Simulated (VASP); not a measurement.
# Pt2SeS (P6/mmm) in VASP: band structure with BEEF-vdW

Aim: the band structure of Pt2SeS with BEEF-vdW.

Everything below comes from runs of VASP 6.6.1. Logs are shortened: lines on timing, memory, paths and dates and some standing lists are left out, and cuts for length are marked.

### 1 The undisturbed crystal

The structure is hexagonal, space group P6/mmm (No. 191). Conventional cell: a = 4.366 Å, b = 4.366 Å, c = 5.021 Å, α = 90.00°, β = 90.00°, γ = 120.00°. Pt (site symmetry -6m2) is surrounded by 3 Pt at 2.52 Å and 3 Se at 2.52 Å. Se (site symmetry 6/mmm) is surrounded by 2 S at 2.51 Å and 6 Pt at 2.52 Å. Around S (site symmetry 6/mmm) lie 2 Se at 2.51 Å.

The cell was built by a generator and needn't be a form met in nature.

### 2 Band structure, BEEF-vdW (atoms moved at random, drawn with an rms of 0.1 Å)

File POSCAR:

```
Pt2SeS
1.0
    4.3664598500      0.0000000000      0.0000000000
   -2.1832299200      3.7814651500      0.0000000000
    0.0000000000      0.0000000000      5.0205766600
Pt Se S
2 1 1
Cartesian
    0.0192080601      2.4726924987      2.4734774619
    2.1857231753      1.3391000018      2.5148620753
    0.0489414652      0.0154245963      2.4815806727
   -0.0377065640      0.0019020770     -0.1355605904
```

File INCAR.step1:

```
PREC = Accurate
ENCUT = 350
EDIFF = 1E-7
ISMEAR = 0
SIGMA = 0.01
LREAL = False
LASPH = True
NELM = 60
ALGO = Normal
ISIF = 2
LWAVE = False
LCHARG = True
LMAXMIX = 4
GGA = BF
LUSE_VDW = True
ZAB_VDW = -1.8867
ISYM = 1
```

File KPOINTS.step1:

```
Automatic mesh
0
Gamma
  9 9 8
```

File INCAR.step2:

```
PREC = Accurate
ENCUT = 350
EDIFF = 1E-7
ISMEAR = 0
SIGMA = 0.05
LREAL = False
LASPH = True
NELM = 60
ALGO = Normal
ISIF = 2
LWAVE = False
LCHARG = False
LMAXMIX = 4
GGA = BF
LUSE_VDW = True
ZAB_VDW = -1.8867
ISYM = 1
ICHARG = 11
```

File KPOINTS.step2:

```
path GMKGALHA,LM,KH
10
line-mode
reciprocal
 0.0000000000  0.0000000000  0.0000000000  G
 0.5000000000  0.0000000000  0.0000000000  M

 0.5000000000  0.0000000000  0.0000000000  M
 0.3333333333  0.3333333333  0.0000000000  K

 0.3333333333  0.3333333333  0.0000000000  K
 0.0000000000  0.0000000000  0.0000000000  G

 0.0000000000  0.0000000000  0.0000000000  G
 0.0000000000  0.0000000000  0.5000000000  A

 0.0000000000  0.0000000000  0.5000000000  A
 0.5000000000  0.0000000000  0.5000000000  L

 0.5000000000  0.0000000000  0.5000000000  L
 0.3333333333  0.3333333333  0.5000000000  H

 0.3333333333  0.3333333333  0.5000000000  H
 0.0000000000  0.0000000000  0.5000000000  A

 0.5000000000  0.0000000000  0.5000000000  L
 0.5000000000  0.0000000000  0.0000000000  M

 0.3333333333  0.3333333333  0.0000000000  K
 0.3333333333  0.3333333333  0.5000000000  H
```

Potentials or basis: VASP PAW PBE potentials, release 64 (Pt_sv_GW, Se_GW, S_GW).

The run is started by

```console
cat potpaw_PBE.64/Pt_sv_GW/POTCAR potpaw_PBE.64/Se_GW/POTCAR potpaw_PBE.64/S_GW/POTCAR > POTCAR
cp INCAR.step1 INCAR
cp KPOINTS.step1 KPOINTS
mpirun -np 1 vasp_std > vasp.out
cp INCAR.step2 INCAR
cp KPOINTS.step2 KPOINTS
mpirun -np 1 vasp_std > vasp.out
```

OUTCAR:

```text
PREC = Accurate
   ENCUT = 350
   EDIFF = 1E-7
   ISMEAR = 0
   LREAL = False
   LASPH = True
   NELM = 60
   ISIF = 2
   GGA = BF
   ISYM = 1
   ICHARG = 11

 ion  position               nearest neighbor table
   1  0.331  0.654  0.493-   2 2.45   3 2.46   2 2.48   3 2.53   3 2.58   2 2.65
   2  0.678  0.354  0.501-   1 2.45   3 2.46   1 2.48   3 2.51   3 2.59   1 2.65
   3  0.013  0.004  0.494-   4 2.41   1 2.46   2 2.46   2 2.51   1 2.53   1 2.58   2 2.59
   4  0.992  0.001  0.973-   3 2.41

  LATTYP: Found a hexagonal cell.
 ALAT       =     4.3664598500
 C/A-ratio  =     1.1498048379

  Lattice vectors:

 A1 = (   4.3664598500,   0.0000000000,   0.0000000000)
 A2 = (  -2.1832299200,   3.7814651500,   0.0000000000)
 A3 = (   0.0000000000,   0.0000000000,   5.0205766600)

Analysis of symmetry for initial positions (statically):
=====================================================================
 Subroutine PRICEL returns:
 Original cell was already a primitive cell.

 Routine SETGRP: Setting up the symmetry group for a
 hexagonal supercell.

 Subroutine GETGRP returns: Found  1 space group operations
 (whereof  1 operations were pure point group operations)
 out of a pool of 24 trial point group operations.

The static configuration has the point symmetry C_1 .

Analysis of symmetry for dynamics (positions and initial velocities):
=====================================================================
 Subroutine PRICEL returns:
 Original cell was already a primitive cell.

 Routine SETGRP: Setting up the symmetry group for a
 hexagonal supercell.

 Subroutine GETGRP returns: Found  1 space group operations
 (whereof  1 operations were pure point group operations)
 out of a pool of 24 trial point group operations.

The dynamic configuration has the point symmetry C_1 .

 Subroutine INISYM returns: Found  1 space group operations
 (whereof  1 operations are pure point group operations),
 and found     1 'primitive' translations

----------------------------------------------------------------------------------------

                                     Primitive cell

  volume of cell :      82.8978

  direct lattice vectors                    reciprocal lattice vectors
     4.366459850  0.000000000  0.000000000     0.229018480  0.132223881  0.000000000
    -2.183229920  3.781465150  0.000000000     0.000000000  0.264447763  0.000000000
     0.000000000  0.000000000  5.020576660     0.000000000  0.000000000  0.199180307

  length of vectors
     4.366459850  4.366459843  5.020576660     0.264447763  0.264447763  0.199180307

  position of ions in fractional coordinates (direct lattice)
     0.331348000  0.653898000  0.492668000
     0.677632000  0.354122000  0.500911000
     0.013248000  0.004079000  0.494282000
     0.991616000  0.000503000  0.972999000

  ion indices of the primitive-cell ions
   primitive index   ion index
                 1           1
                 2           2
                 3           3
                 4           4

----------------------------------------------------------------------------------------

 KPOINTS: path GMKGALHA,LM,KH

Interpolating k-points between supplied coordinates.

 Line segments in fractional coordinates (reciprocal lattice):
    0.000000  0.000000  0.000000  ...  0.500000  0.000000  0.000000
    0.500000  0.000000  0.000000  ...  0.333333  0.333333  0.000000
    0.333333  0.333333  0.000000  ...  0.000000  0.000000  0.000000
    0.000000  0.000000  0.000000  ...  0.000000  0.000000  0.500000
    0.000000  0.000000  0.500000  ...  0.500000  0.000000  0.500000
    0.500000  0.000000  0.500000  ...  0.333333  0.333333  0.500000
    0.333333  0.333333  0.500000  ...  0.000000  0.000000  0.500000
    0.500000  0.000000  0.500000  ...  0.500000  0.000000  0.000000
    0.333333  0.333333  0.000000  ...  0.333333  0.333333  0.500000

 Generated    10 points on each line segment, for a total of     90 k-points:

 Following reciprocal coordinates:
            Coordinates               Weight
  0.000000  0.000000  0.000000      0.011111
  0.055556  0.000000  0.000000      0.011111
  0.111111  0.000000  0.000000      0.011111
  0.166667  0.000000  0.000000      0.011111
  0.222222  0.000000  0.000000      0.011111
  0.277778  0.000000  0.000000      0.011111
[... 16 lines left out ...]
  0.259259  0.259259  0.000000      0.011111
  0.222222  0.222222  0.000000      0.011111
 [... further k-points ...]
   k-points           NKPTS =     90   k-points in BZ     NKDIM =     90   number of bands    NBANDS=     28
   number of dos      NEDOS =    301   number of ions     NIONS =      4
   total plane-waves  NPLWV =  25088
   dimension x,y,z NGX =    28 NGY =   28 NGZ =   32
   dimension x,y,z NGXF=    56 NGYF=   56 NGZF=   64
   ions per type =               2   1   1
   NGX,Y,Z   is equivalent  to a cutoff of  10.66, 10.66, 10.60 a.u.
   NGXF,Y,Z  is equivalent  to a cutoff of  21.32, 21.32, 21.19 a.u.
 SYSTEM =  unknown system
   PREC   = accura    normal or accurate (medium, high low for compatibility)
   ISTART =      0    job   : 0-new  1-cont  2-samecut
   ICHARG =     11    charge: 1-file 2-atom 10-const
   ISPIN  =      1    spin polarized calculation?
   LNONCOLLINEAR =      F non collinear calculations
   LSORBIT =      F    spin-orbit coupling
   LASPH  =      T    aspherical Exc in radial PAW
   ENCUT  =  350.0 eV  25.72 Ry    5.07 a.u.   6.66  6.66  7.66*2*pi/ulx,y,z
   NELM   =     60;   NELMIN=  2; NELMDL=  0     # of ELM steps
   EDIFF  = 0.1E-06   stopping-criterion for ELM
   LREAL  =      F    real-space projection
   EDIFFG = 0.1E-05   stopping-criterion for IOM
   NSW    =      0    number of steps for IOM
   IBRION =     -1    ionic relax: 0-MD 1-quasi-New 2-CG
   NFREE  =      0    steps in history (QN), initial steepest desc. (CG)
   ISIF   =      2    stress and relaxation
   ISYM   =      1    0-nonsym 1-usesym 2-fastsym
   POTIM  = 0.5000    time-step for ionic-motion
   TEBEG  =    0.0;   TEEND  =   0.0 temperature during run
   PSTRESS=    0.0 pullay stress
   NELECT =      48.0000    total number of electrons
   NUPDOWN=      -1.0000    fix difference up-down
   EMIN   =  10.00;   EMAX   =-10.00  energy-range for DOS
   EFERMI =   0.00;   METHOD = LEGACY
   ISMEAR =     0;   SIGMA  =   0.05  broadening in eV -4-tet -1-fermi 0-gaus
   EFERMI_NEDOS =   21; number of points for ismear=-14 and -15
   IALGO  =     38    algorithm
   IMIX   =      4    mixing-type and parameters
     AMIX     =   0.40;   BMIX     =  1.00
     AMIX_MAG =   1.60;   BMIX_MAG =  1.00
  volume/ion in A,a.u.               =      20.72       139.86
  Fermi-wavevector in a.u.,A,eV,Ry     =   1.364502  2.578535 25.332222  1.861866
  Thomas-Fermi vector in A             =   2.490812
   LORBIT       =      0    0 simple, 1 ext, 2 COOP (PROOUT), +10 PAW based schemes
   GGA     = BF    functional components
   LHFCALC =     F    Hartree Fock is set to
   AEXX    =    0.0000 exact exchange contribution
   IVDW_NL    =     1    kernel type
   BPARAM     = 6.3000
   IVDW    =     0    specifies the selected vdW correction
   LEPSILON=     F    determine dielectric tensor
   LRPA    =     F    only Hartree local field effects (RPA)
 non-spin polarized calculation
 Gauss-broadening in eV      SIGMA  =   0.05
  energy-cutoff  :      350.00
  volume of cell :       82.90
 maximum number of plane-waves:      1264
 NGX is ok and might be reduce to    28

 number of electron      48.0000000 magnetization

 Free energy of the ion-electron system (eV)
  ---------------------------------------------------
  ext. energy  EPLUGINS =         0.00000000
  ---------------------------------------------------
  free energy    TOTEN  =        -4.29871387 eV

  energy without entropy =       -4.29267353  energy(sigma->0) =       -4.29569370

 E-fermi :   4.9763     XC(G=0): -10.7138

 val. band max:        4.9730501119   @ k =   0.0000   0.0000   0.4444
 cond. band min:       4.9782977410   @ k =   0.0000   0.0000   0.5000
 fundamental gap:      0.0052476291
 Fermi energy:         4.9762504021

 k-point     1 :       0.0000    0.0000    0.0000
  band No.  band energies     occupation
      1     -93.1890      2.00000
      2     -93.1157      2.00000
      3     -48.0367      2.00000
      4     -47.8514      2.00000
      5     -47.5451      2.00000
      6     -47.4005      2.00000
[... 20 lines left out ...]
     27       9.3412      0.00000
     28       9.7115      0.00000

 k-point     2 :       0.0556    0.0000    0.0000
  band No.  band energies     occupation
      1     -93.1874      2.00000
      2     -93.1141      2.00000
      3     -48.0326      2.00000
      4     -47.8513      2.00000
      5     -47.5434      2.00000
      6     -47.4022      2.00000
[... 20 lines left out ...]
     27       9.3252      0.00000
     28       9.8214      0.00000

 k-point     3 :       0.1111    0.0000    0.0000
  band No.  band energies     occupation
      1     -93.1857      2.00000
      2     -93.1161      2.00000
      3     -48.0268      2.00000
      4     -47.8538      2.00000
      5     -47.5416      2.00000
      6     -47.4080      2.00000
[... 20 lines left out ...]
     27       9.2720      0.00000
     28       9.9028      0.00000

 k-point     4 :       0.1667    0.0000    0.0000
  band No.  band energies     occupation
      1     -93.1816      2.00000
      2     -93.1187      2.00000
      3     -48.0171      2.00000
      4     -47.8575      2.00000
      5     -47.5391      2.00000
      6     -47.4159      2.00000
[... 20 lines left out ...]
     27       9.1771      0.00000
     28       9.9186      0.00000

 k-point     5 :       0.2222    0.0000    0.0000
  band No.  band energies     occupation
      1     -93.1789      2.00000
      2     -93.1220      2.00000
      3     -48.0053      2.00000
      4     -47.8608      2.00000
      5     -47.5386      2.00000
      6     -47.4261      2.00000
[... 20 lines left out ...]
     27       9.0663      0.00000
     28       9.9346      0.00000

 k-point     6 :       0.2778    0.0000    0.0000
  band No.  band energies     occupation
      1     -93.1745      2.00000
      2     -93.1263      2.00000
      3     -47.9928      2.00000
      4     -47.8630      2.00000
      5     -47.5404      2.00000
      6     -47.4351      2.00000
[... 463 lines left out ...]
      5     -47.6529      2.00000
      6     -47.4074      2.00000
[... 20 lines left out ...]
     27      10.5332      0.00000
     28      10.8503      0.00000

 k-point    22 :       0.2963    0.2963    0.0000
  band No.  band energies     occupation
      1     -93.1638      2.00000
      2     -93.1362      2.00000
      3     -48.0219      2.00000
      4     -47.7450      2.00000
      5     -47.6641      2.00000
      6     -47.4009      2.00000
[... 20 lines left out ...]
     27      10.1679      0.00000
     28      10.3673      0.00000

 k-point    23 :       0.2593    0.2593    0.0000
  band No.  band energies     occupation
      1     -93.1668      2.00000
      2     -93.1314      2.00000
      3     -48.0273      2.00000
      4     -47.7568      2.00000
      5     -47.6486      2.00000
      6     -47.3974      2.00000
[... 20 lines left out ...]
     27       9.4921      0.00000
     28      10.0677      0.00000

 k-point    24 :       0.2222    0.2222    0.0000
  band No.  band energies     occupation
      1     -93.1721      2.00000
      2     -93.1292      2.00000
      3     -48.0313      2.00000
      4     -47.7806      2.00000
      5     -47.6240      2.00000
      6     -47.3970      2.00000
[... 20 lines left out ...]
     27       9.1845      0.00000
     28      10.0437      0.00000

 [... further k-points ...]

------------------------ aborting loop because EDIFF is reached ----------------------------------------

  FORCE on cell =-STRESS in cart. coord.  units (eV):
  Direction    XX          YY          ZZ          XY          YZ          ZX
  --------------------------------------------------------------------------------------
  -------------------------------------------------------------------------------------
  Total        6.4563848      4.4910796    -12.7675855     -3.1188621     -0.1230696     -0.1854621
  in kB      124.7833997     86.7996877   -246.7608071    -60.2786582     -2.3785830     -3.5844499
  external PRESSURE =     -11.7259065 kB  Pullay stress =       0.0000000 kB

 VOLUME and BASIS-vectors are now :
 -----------------------------------------------------------------------------
  energy-cutoff  :      350.00
  volume of cell :       82.90
      direct lattice vectors                 reciprocal lattice vectors
     4.366459850  0.000000000  0.000000000     0.229018480  0.132223881  0.000000000
    -2.183229920  3.781465150  0.000000000     0.000000000  0.264447763  0.000000000
     0.000000000  0.000000000  5.020576660     0.000000000  0.000000000  0.199180307

 POSITION                                       TOTAL-FORCE (eV/Angst)
 -----------------------------------------------------------------------------------
      0.01921      2.47269      2.47348         2.645908      4.267331     -0.446472
      2.18572      1.33910      2.51486        -2.264369     -4.366640      0.120042
      0.04894      0.01542      2.48158        -0.304627      0.035061      1.224993
      4.32875      0.00190      4.88502        -0.076912      0.064248     -0.898563
 -----------------------------------------------------------------------------------
    total drift:                               -0.006731     -0.006477     -0.022896

  FREE ENERGIE OF THE ION-ELECTRON SYSTEM (eV)
  ---------------------------------------------------
  free  energy   TOTEN  =        -4.2987138683 eV

  energy  without entropy=       -4.2926735334  energy(sigma->0) =       -4.29569370

Total vdW correction in eV:      6.8804491
```

It took 13 min on 1 thread of Intel Xeon Platinum 8488C (Sapphire Rapids), shared host; peak memory 0.72 GiB.

The run converged, but some of its settings lie outside the range that counts as converged, so its numbers aren't taken as properties of the crystal.

What came out:

```
Band gap along the path : none (metal or under the smearing width)
```

Caveat: the log is that of the step along the path at fixed density, whose energy, stress, charges and moments have no meaning; the PAW data sets were made with another functional, which shifts forces and pressure a little; spin-orbit coupling is left out, which moves the levels of the heavy elements.
